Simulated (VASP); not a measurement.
Consider InAs(110).

The cell holds 18 atoms: 9 In and 9 As. Its edges and angles: a = 4.337 Å, b = 6.133 Å, c = 33.347 Å, α = 90.0°, β = 90.0°, γ = 90.0°. It derives from InAs. Vacuum lies along c.

```xyz
18
Lattice="4.3369 0.0000 0.0000 0.0000 6.1333 0.0000 0.0000 0.0000 33.3475" Properties=species:S:1:pos:R:3
In    0.0000    0.3534    8.4777
In    2.1684    2.9672   10.0382
In    0.0000    6.0727   12.3628
In    2.1684    3.0040   14.4776
In    0.0000    6.0954   16.6737
In    2.1684    3.0040   18.8699
In    0.0000    6.0727   20.9847
In    2.1684    2.9672   23.3093
In    0.0000    0.3534   24.8698
As    0.0000    4.5038   10.1947
As    2.1684    1.6387    7.7230
As    0.0000    4.5403   14.5195
As    2.1684    1.4908   12.2844
As    0.0000    4.5403   18.8280
As    2.1684    1.4955   16.6737
As    0.0000    4.5038   23.1528
As    2.1684    1.4908   21.0631
As    2.1684    1.6387   25.6245
```

Level of theory: r2SCAN; plane waves and PAW (In, As), in VASP 6.6.1. Run with largest residual force so far 0.047, PAW datasets (In, As), PAW release PBE 64, 6×4×1 k-mesh, ENCUT 320 eV, ISMEAR 0, SIGMA 0.03 eV. Semilocal band edges put the valence top too high and the gap too small. Spin-orbit coupling, left out here, would raise the valence top further.

Question: Predict the electronic bands.

The 72 valence electrons fill 36 bands exactly, which allows a gap. The path shows a direct gap of 0.63 eV (valence top at Γ, conduction bottom at Γ).

Electronic bands along the path, in eV, zero at the valence-band top; v1 is the highest filled band, c1 the lowest empty one:

```tsv
point	v4	v3	v2	v1	c1	c2	c3	c4
Γ	-0.24	-0.19	-0.08	0.00	0.63	1.38	1.86	1.98
0.54 of the way	-1.16	-1.00	-0.78	-0.45	1.97	2.11	2.26	2.54
X	-1.43	-1.18	-1.00	-0.85	1.33	1.39	2.25	2.26
0.54 of the way	-1.21	-1.16	-0.88	-0.79	1.63	1.73	2.27	2.34
S	-1.13	-1.02	-0.75	-0.71	1.23	1.69	1.72	2.61
0.46 of the way	-0.96	-0.93	-0.69	-0.67	2.15	2.29	2.31	2.59
Y	-0.88	-0.86	-0.75	-0.74	1.32	1.42	1.63	1.77
0.46 of the way	-0.52	-0.51	-0.45	-0.44	1.53	1.57	1.78	1.78
Γ	-0.24	-0.19	-0.08	0.00	0.63	1.38	1.86	1.98
0.54 of the way	-0.96	-0.84	-0.61	-0.53	1.72	2.12	2.27	2.46
S	-1.13	-1.02	-0.75	-0.71	1.23	1.69	1.72	2.61
```

Of the projections kept (In, As), the largest for each band there; the rest of the weight can lie on other orbitals:

```tsv
point	v4	v3	v2	v1	c1	c2	c3	c4
Γ	As 0.67	As 0.62	As 0.64	As 0.66	In 0.51	As 0.53	In 0.57	In 0.70
X	As 0.54	As 0.54	As 0.61	As 0.61	In 0.85	In 0.86	In 0.78	In 0.68
S	As 0.54	As 0.56	As 0.61	As 0.64	In 0.75	In 0.62	In 0.71	In 0.56
Y	As 0.54	As 0.54	As 0.59	As 0.59	In 0.71	In 0.66	In 0.73	In 0.58
Γ	As 0.67	As 0.62	As 0.64	As 0.66	In 0.51	As 0.53	In 0.57	In 0.70
S	As 0.54	As 0.56	As 0.61	As 0.64	In 0.75	In 0.62	In 0.71	In 0.56
```

Wall times in the study that this comes from, which may hold more runs than are used here (VASP, r2SCAN, InAs), all on 4 MPI ranks of Intel Xeon Platinum 8488C (Sapphire Rapids), shared host:

| run | atoms | k-mesh | cutoff | wall time |
| --- | --- | --- | --- | --- |
| cell relaxation | 2 | 5×5×5 | 350 eV | 40 s |
| SCF | 2 | 12×12×12 | 320 eV | 19 s |
| SCF and bands | 18 | 6×4×1 | 320 eV | 16 min |

[Lines on the potential files, build, host, timing and source positions are cut from VASP's logs without a mark.]

[Logs are printed without paths, hosts, clocks, repeated set-up lines and the standing remarks that a program may print on its own settings, such as how far it seeks lower states.]

[Hosts, paths, dates, database ids (printed as entryN), source tags and the programs' standing remarks are cut or masked in the printed files.]

[Runs that stopped without an error message from VASP are left out.]

[In band tables of VASP the shares of atoms and orbitals are scaled to a sum of 1 inside the atoms' spheres.]
